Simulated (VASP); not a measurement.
Calculation: PBEsol GGA, VASP's PBE PAW potentials (set 64) (plane waves; VASP).

Input for VASP

KPOINTS:
```
Automatic mesh
0
Gamma
9 9 3
0 0 0
```

POSCAR:
```
AlIn3Sb4
1
    0.0000000000     3.2151634713     3.2151634713
    3.2151634713     0.0000000000     3.2151634713
   12.8624105638    12.8624105638    -0.0017566786
In Sb Al
3 4 1
Direct
  0.0080769336   0.0080769336   0.9939422998
  0.0003371514   0.0003371514   0.2497471364
  0.9930984801   0.9930984801   0.5051761399
  0.2532354404   0.2532354404   0.0600734197
  0.2456415141   0.2456415141   0.3157688645
  0.2385001036   0.2385001036   0.5711249224
  0.2619367943   0.2619367943   0.8035474043
  0.9991735826   0.9991735826   0.7506198131
```

### INCAR
```
ALGO = Normal
EDIFF = 1E-7
ENCUT = 400
GGA = PS
ISIF = 2
ISMEAR = -5
LASPH = .TRUE.
LCHARG = .TRUE.
LEFG = .TRUE.
LMAXMIX = 4
LORBIT = 11
LREAL = .FALSE.
LWAVE = .FALSE.
NEDOS = 601
NELM = 100
PREC = Accurate
SYSTEM = AlIn3Sb4
```

POTCAR, in this order: In_d Sb Al (PBE.64 set). Program: vasp_std.

Output of the run:

File OUTCAR:
```
 ion  position               nearest neighbor table
   1  0.008  0.008  0.994-   4 2.80   4 2.80   4 2.80   7 2.83
   2  0.000  0.000  0.250-   5 2.80   5 2.80   5 2.80   4 2.82
   3  0.993  0.993  0.505-   6 2.80   6 2.80   6 2.80   5 2.81
   4  0.253  0.253  0.060-   1 2.80   1 2.80   1 2.80   2 2.82
   5  0.246  0.246  0.316-   2 2.80   2 2.80   2 2.80   3 2.81
   6  0.239  0.239  0.571-   8 2.67   3 2.80   3 2.80   3 2.80
   7  0.262  0.262  0.804-   8 2.74   8 2.74   8 2.74   1 2.83
   8  0.999  0.999  0.751-   6 2.67   7 2.74   7 2.74   7 2.74
  LATTYP: Found a trigonal (rhomboedric) cell.
 ALAT       =    15.0834496266
 COS(alpha) =     0.9545635111
 Subroutine PRICEL returns:
 Original cell was already a primitive cell.
 Subroutine GETGRP returns: Found  6 space group operations
The static configuration has the point symmetry C_3v.
The dynamic configuration has the point symmetry C_3v.
 Subroutine INISYM returns: Found  6 space group operations
 Subroutine IBZKPT returns following result:
 Found     57 irreducible k-points:

 Following reciprocal coordinates:
            Coordinates               Weight
  0.000000  0.000000  0.000000      1.000000
  0.111111  0.000000 -0.000000      4.000000
...
```

OSZICAR:
```
       N       E                     dE             d eps       ncg     rms          rms(c)
DAV:   1     0.468045789657E+03    0.46805E+03   -0.22102E+04  4218   0.133E+03
DAV:   2     0.179810633679E+02   -0.45006E+03   -0.43871E+03  4489   0.357E+02
DAV:   3    -0.304484786842E+02   -0.48430E+02   -0.47348E+02  5210   0.142E+02
DAV:   4    -0.323453445171E+02   -0.18969E+01   -0.18911E+01  5077   0.319E+01
DAV:   5    -0.324415630102E+02   -0.96218E-01   -0.96203E-01  6677   0.629E+00    0.778E+00
DAV:   6    -0.319789320311E+02    0.46263E+00   -0.85371E-01  5658   0.989E+00    0.448E+00
DAV:   7    -0.318847034622E+02    0.94229E-01   -0.51595E-01  6259   0.456E+00    0.101E+00
DAV:   8    -0.318781255425E+02    0.65779E-02   -0.58107E-02  5913   0.237E+00    0.689E-01
DAV:   9    -0.318793532779E+02   -0.12277E-02   -0.54077E-03  5253   0.412E-01    0.167E-01
DAV:  10    -0.318796360915E+02   -0.28281E-03   -0.48108E-04  5187   0.146E-01    0.520E-02
DAV:  11    -0.318796837002E+02   -0.47609E-04   -0.75550E-05  6099   0.441E-02    0.269E-02
DAV:  12    -0.318797222229E+02   -0.38523E-04   -0.50932E-05  4946   0.319E-02    0.868E-03
DAV:  13    -0.318797218141E+02    0.40875E-06   -0.30109E-06  5787   0.120E-02    0.632E-03
DAV:  14    -0.318797225117E+02   -0.69753E-06   -0.12420E-06  4195   0.559E-03    0.259E-03
DAV:  15    -0.318797225793E+02   -0.67585E-07   -0.20522E-07  3926   0.282E-03
   1 F= -.31879723E+02 E0= -.31879723E+02  d E =0.000000E+00
```

**OUTCAR**
```
------------------------ aborting loop because EDIFF is reached ----------------------------------------
  FORCE on cell =-STRESS in cart. coord.  units (eV):
  Direction    XX          YY          ZZ          XY          YZ          ZX
  --------------------------------------------------------------------------------------
  Total        0.0092646      0.0092646      0.0092646      0.0217220     -0.0217220     -0.0217220
  in kB        0.0558146      0.0558146      0.0558146      0.1308646     -0.1308646     -0.1308646
  external PRESSURE =       0.0558146 kB  Pullay stress =       0.0000000 kB
  volume of cell :      265.94
      direct lattice vectors                 reciprocal lattice vectors
     0.000000000  3.215163471  3.215163471    -0.155502469  0.155523707  0.155502469
     3.215163471  0.000000000  3.215163471     0.155523707 -0.155502469  0.155502469
    12.862410564 12.862410564 -0.001756679     0.038870308  0.038870308 -0.038870308
 POSITION                                       TOTAL-FORCE (eV/Angst)
 -----------------------------------------------------------------------------------
     12.81046     12.81046      0.05019         0.006048      0.006048     -0.006048
      3.21343      3.21343      0.00173         0.001212      0.001212     -0.001212
      9.69076      9.69076      6.38506        -0.002134     -0.002134      0.002134
      1.58688      1.58688      1.62828         0.005471      0.005471     -0.005471
      4.85133      4.85133      1.57900        -0.008629     -0.008629      0.008629
      8.11286      8.11286      1.53263        -0.006010     -0.006010      0.006010
     11.17773     11.17773      1.68293         0.001647      0.001647     -0.001647
     12.86729     12.86729      6.42369         0.002395      0.002395     -0.002395
 -----------------------------------------------------------------------------------
    total drift:                                0.000029      0.000029     -0.000029
  FREE ENERGIE OF THE ION-ELECTRON SYSTEM (eV)
  ---------------------------------------------------
  free  energy   TOTEN  =       -31.8797225793 eV

  energy  without entropy=      -31.8797225793  energy(sigma->0) =      -31.87972258

 total charge

# of ion       s       p       d       tot
------------------------------------------
    1        0.871   0.719   9.865  11.454
    2        0.871   0.718   9.865  11.454
    3        0.870   0.720   9.865  11.455
    4        1.138   1.331   0.020   2.489
    5        1.138   1.331   0.020   2.489
    6        1.133   1.353   0.021   2.507
    7        1.127   1.344   0.019   2.490
    8        0.418   0.327   0.000   0.746
--------------------------------------------------
tot          7.566   7.843  29.676  45.085

 Electric field gradients after diagonalization (V/A^2)
 (convention: |V_zz| > |V_xx| > |V_yy|)
----------------------------------------------------------------------
 ion       V_xx      V_yy      V_zz     asymmetry (V_yy - V_xx)/ V_zz
----------------------------------------------------------------------
   1      -1.211    -1.204     2.415       0.003
   2      -2.909    -2.905     5.813       0.001
   3      -2.480    -2.473     4.952       0.001
   4     -11.097   -11.097    22.194       0.000
   5     -11.020   -11.019    22.039       0.000
   6      21.260    21.259   -42.519       0.000
   7      -3.379    -3.379     6.758       0.000
   8       1.882     1.882    -3.765       0.000
```
(Selected blocks of OUTCAR.)

**OUTCAR**
```
 val. band max:        4.8155370590   @ k =   0.0000   0.0000   0.0000

 cond. band min:       4.8155372874   @ k =   0.0000   0.0000   0.0000


 Fermi energy:         4.8160672525

 k-point     1 :       0.0000    0.0000    0.0000
  band No.  band energies     occupation
      1      -9.7276      2.00000
      2      -9.7064      2.00000
      3      -9.6905      2.00000
      4      -9.6905      2.00000
      5      -9.6860      2.00000
      6      -9.6758      2.00000
      7      -9.6758      2.00000
      8      -9.6637      2.00000
      9      -9.6637      2.00000
     10      -9.6126      2.00000
     11      -9.6126      2.00000
     12      -9.5981      2.00000
     13      -9.5981      2.00000
     14      -9.5884      2.00000
     15      -9.5884      2.00000
     16      -5.9092      2.00000
     17      -5.3961      2.00000
     18      -5.3551      2.00000
     19      -4.5601      2.00000
     20      -0.8077      2.00000
     21       1.0779      2.00000
     22       1.3102      2.00000
     23       3.6014      2.00000
     24       3.6014      2.00000
     25       4.1354      2.00000
     26       4.1354      2.00000
     27       4.3045      2.00000
     28       4.3045      2.00000
     29       4.6754      2.00000
     30       4.7997      2.00000
     31       4.8155      2.00000
     32       4.8155      0.00000
     33       5.3471      0.00000
     34       5.7053      0.00000
     35       5.8621      0.00000
     36       7.6295      0.00000
     37       7.6391      0.00000

 k-point     2 :       0.1111    0.0000   -0.0000
  band No.  band energies     occupation
      1      -9.7311      2.00000
      2      -9.7111      2.00000
      3      -9.6966      2.00000
      4      -9.6877      2.00000
      5      -9.6831      2.00000
      6      -9.6737      2.00000
      7      -9.6728      2.00000
      8      -9.6619      2.00000
      9      -9.6606      2.00000
     10      -9.6141      2.00000
     11      -9.6124      2.00000
...
```

For a metal the tetrahedron method with Blöchl corrections gives inexact stress and forces. Unless said otherwise, spin-orbit coupling is left out, though it shifts the bands of the heavy elements here.

The structure was generated: AlIn3Sb4 was put into an ordered model structure (R3m), which need not be its known phase. It was relaxed first.
